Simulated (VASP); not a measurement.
Output of a VASP run:

OSZICAR:
```
       N       E                     dE             d eps       ncg     rms          rms(c)
DAV:   1     0.700225687799E+02    0.70023E+02   -0.56775E+03  1330   0.106E+03
DAV:   2    -0.580574778419E+01   -0.75828E+02   -0.72399E+02  1958   0.289E+02
DAV:   3    -0.114538246139E+02   -0.56481E+01   -0.55595E+01  2131   0.627E+01
DAV:   4    -0.115395862062E+02   -0.85762E-01   -0.85609E-01  2099   0.687E+00
DAV:   5    -0.115408424173E+02   -0.12562E-02   -0.12548E-02  2072   0.766E-01    0.157E+01
DAV:   6    -0.113062155018E+02    0.23463E+00   -0.70045E-01  2097   0.519E+00    0.106E+01
DAV:   7    -0.113161401298E+02   -0.99246E-02   -0.15251E-01  2201   0.267E+00    0.252E+00
DAV:   8    -0.113135955872E+02    0.25445E-02   -0.25814E-02  2116   0.113E+00    0.947E-02
DAV:   9    -0.113137358550E+02   -0.14027E-03   -0.64352E-04  1689   0.223E-01    0.985E-02
DAV:  10    -0.113138355044E+02   -0.99649E-04   -0.16835E-04  2112   0.101E-01    0.470E-02
DAV:  11    -0.113138321146E+02    0.33897E-05   -0.53149E-05  2108   0.472E-02    0.236E-02
DAV:  12    -0.113138319290E+02    0.18564E-06   -0.30944E-06  2102   0.133E-02    0.101E-02
DAV:  13    -0.113138319603E+02   -0.31316E-07   -0.18150E-07  1670   0.357E-03
   1 F= -.11313832E+02 E0= -.11313832E+02  d E =-.128665E-14
```

File OUTCAR:
```
------------------------ aborting loop because EDIFF is reached ----------------------------------------
  FORCE on cell =-STRESS in cart. coord.  units (eV):
  Direction    XX          YY          ZZ          XY          YZ          ZX
  --------------------------------------------------------------------------------------
  Total        0.2504449     -0.0354732     -0.0354732      0.0000000     -0.0000000      0.0000000
  in kB        8.3240220     -1.1790215     -1.1790215      0.0000000     -0.0000000      0.0000000
  external PRESSURE =       1.9886597 kB  Pullay stress =       0.0000000 kB
  volume of cell :       48.20
      direct lattice vectors                 reciprocal lattice vectors
     0.000000000  2.888594052  2.888594052    -0.173094589  0.173094589  0.173094589
     2.888594052  0.000000000  2.888594052     0.173094589 -0.173094589  0.173094589
     2.888594052  2.888594052  0.000000000     0.173094589  0.173094589 -0.173094589
 POSITION                                       TOTAL-FORCE (eV/Angst)
 -----------------------------------------------------------------------------------
      0.00000      0.00000      0.00000        -0.354756      0.000000      0.000000
      2.78859      2.88859      2.88859         0.354756      0.000000      0.000000
 -----------------------------------------------------------------------------------
    total drift:                               -0.000136     -0.000000     -0.000000
  FREE ENERGIE OF THE ION-ELECTRON SYSTEM (eV)
  ---------------------------------------------------
  free  energy   TOTEN  =       -11.3138319603 eV

  energy  without entropy=      -11.3138319603  energy(sigma->0) =      -11.31383196
```
(Selected blocks of OUTCAR.)

POSCAR:
```
EuS
1
    0.0000000000     2.8885940518     2.8885940518
    2.8885940518     0.0000000000     2.8885940518
    2.8885940518     2.8885940518     0.0000000000
Eu S
1 1
Direct
  0.0000000000   0.0000000000   0.0000000000
  0.5173094589   0.4826905411   0.4826905411
```

Reconstruct the remaining input files.

This is not unique; one that fits is the input of the run itself, PBEsol GGA, plane waves, VASP's PBE PAW potentials (set 64).

**KPOINTS**
```
Automatic mesh
0
Gamma
8 8 8
0 0 0
```

INCAR:
```
ALGO  =  Normal
EDIFF  =  1E-7
ENCUT  =  480
GGA  =  PS
ISIF  =  2
ISMEAR  =  0
LASPH  =  T
LCHARG  =  F
LMAXMIX  =  6
LREAL  =  F
LWAVE  =  F
NELM  =  100
PREC  =  Accurate
SIGMA  =  0.05
SYSTEM  =  EuS
```

POTCAR, in this order: Eu_2 S (PBE.64 set). Program: vasp_std.

The 4f electrons are frozen in the core of the lanthanide potential, so 4f levels, which can set the real gap, and their magnetism are missing.

The compound is EuS in the rock salt structure. This cell was strained or had an atom moved on purpose.
